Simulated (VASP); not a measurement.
Calculation: PBEsol GGA, VASP's PBE PAW potentials (set 64) (plane waves; VASP).

A VASP calculation is set up with these files.

**POSCAR**
```
PtSe2
1.0
  1.8780044069  -3.2527992986   0.0000000000
  1.8780044069   3.2527992986   0.0000000000
  0.0000000000   0.0000000000   4.8951426325
Pt Se
1 2
Cartesian
  0.0000000000   0.0000000000   0.0000000000
  1.8780044069   1.0842686014   1.2719203558
  1.8780044069  -1.0842686014   3.6232222767
```

**KPOINTS**
```
k-points along high-symmetry lines
10
Line-mode
Reciprocal
  0.000000   0.000000   0.000000 ! GAMMA
  0.500000  -0.000000   0.000000 ! M

  0.500000  -0.000000   0.000000 ! M
  0.333333   0.333333   0.000000 ! K

  0.333333   0.333333   0.000000 ! K
  0.000000   0.000000   0.000000 ! GAMMA

  0.000000   0.000000   0.000000 ! GAMMA
  0.000000   0.000000   0.500000 ! A

  0.000000   0.000000   0.500000 ! A
  0.500000  -0.000000   0.500000 ! L

  0.500000  -0.000000   0.500000 ! L
  0.333333   0.333333   0.500000 ! H

  0.333333   0.333333   0.500000 ! H
  0.000000   0.000000   0.500000 ! A

  0.500000  -0.000000   0.500000 ! L
  0.500000  -0.000000   0.000000 ! M

  0.333333   0.333333   0.500000 ! H
  0.333333   0.333333   0.000000 ! K
```

### INCAR
```
SYSTEM=PtSe2
GGA=PS
LMAXMIX=6   ! l cut-off of mixed one-centre charges
LCHARG=.FALSE.
ICHARG=11   ! fixed density
NELM=100   ! most electronic steps
LREAL=.FALSE.   ! projection in real space or not
LWAVE=.FALSE.
EDIFF=1E-7
ISMEAR=0   ! Gaussian
PREC=Accurate
SIGMA=0.05   ! width (eV)
ALGO=Normal   ! blocked Davidson
ENCUT=400   ! plane-wave cut-off (eV)
LORBIT=11
LASPH=.TRUE.   ! aspherical one-centre terms
```

POTCAR, in this order: Pt Se (PBE.64 set). Program: vasp_std. Read from the step before: CHGCAR.

What VASP printed:

### OSZICAR
```
       N       E                     dE             d eps       ncg     rms          rms(c)
DAV:   1     0.932829255870E+02    0.93283E+02   -0.88538E+03  2812   0.103E+03
DAV:   2    -0.122080801296E+02   -0.10549E+03   -0.10332E+03  3478   0.212E+02
DAV:   3    -0.156404555116E+02   -0.34324E+01   -0.34171E+01  3260   0.406E+01
DAV:   4    -0.156644242215E+02   -0.23969E-01   -0.23925E-01  3372   0.368E+00
DAV:   5    -0.156647602573E+02   -0.33604E-03   -0.33600E-03  3332   0.408E-01
DAV:   6    -0.156647682741E+02   -0.80169E-05   -0.80165E-05  3491   0.621E-02
DAV:   7    -0.156647685094E+02   -0.23523E-06   -0.23508E-06  3385   0.103E-02
DAV:   8    -0.156647685160E+02   -0.65811E-08   -0.66461E-08  2855   0.180E-03
   1 F= -.15664769E+02 E0= -.15663281E+02  d E =-.297588E-02
```

**OUTCAR**
```
 val. band max:        6.5112494234   @ k =   0.0741   0.0741   0.0000

 cond. band min:       6.5580733175   @ k =   0.2963   0.2963   0.0000



 k-point     1 :       0.0000    0.0000    0.0000
  band No.  band energies     occupation
      1      -9.1736      2.00000
      2      -6.1474      2.00000
      3      -0.6558      2.00000
      4       0.1756      2.00000
      5       0.1756      2.00000
      6       2.6416      2.00000
      7       2.6416      2.00000
      8       4.0191      2.00000
      9       5.5018      2.00000
     10       5.5018      2.00000
     11       7.2297      0.00000
     12       7.7392      0.00000
     13       7.7392      0.00000
     14       9.8242      0.00000
     15      10.5683      0.00000

 k-point     2 :       0.0556    0.0000    0.0000
  band No.  band energies     occupation
      1      -9.1395      2.00000
      2      -6.1662      2.00000
      3      -0.6137      2.00000
      4       0.1980      2.00000
      5       0.2062      2.00000
      6       2.5976      2.00000
      7       2.6163      2.00000
      8       3.9479      2.00000
      9       5.3433      2.00000
     10       5.4560      2.00000
     11       6.9742      0.00000
     12       7.7697      0.00000
     13       7.8431      0.00000
     14      10.0938      0.00000
     15      10.7834      0.00000

 k-point     3 :       0.1111    0.0000    0.0000
  band No.  band energies     occupation
      1      -9.0384      2.00000
      2      -6.2205      2.00000
      3      -0.4899      2.00000
      4       0.2631      2.00000
      5       0.2961      2.00000
      6       2.4476      2.00000
      7       2.5487      2.00000
      8       3.7272      2.00000
      9       5.0167      2.00000
     10       5.3173      2.00000
     11       6.4995      1.33320
     12       7.8644      0.00000
     13       7.9703      0.00000
     14      10.6813      0.00000
     15      11.3404      0.00000

...
```

The band edges printed are only the highest filled and lowest empty states among the k-points of the path, with a Fermi level found from those points alone. Band 11 is partly filled, so this is a metal at this level, and the difference between the two edges is no band gap. The density is held fixed in this step, so its total energy and stress have no physical meaning. Without a dispersion term in the relaxation, distances and binding between the weakly bound layers, chains or molecules are unreliable, and so is what depends on them. Unless said otherwise, spin-orbit coupling is left out, though it shifts the bands of the heavy elements here.

The compound is PtSe2 in the 1T layered structure. It was relaxed first.
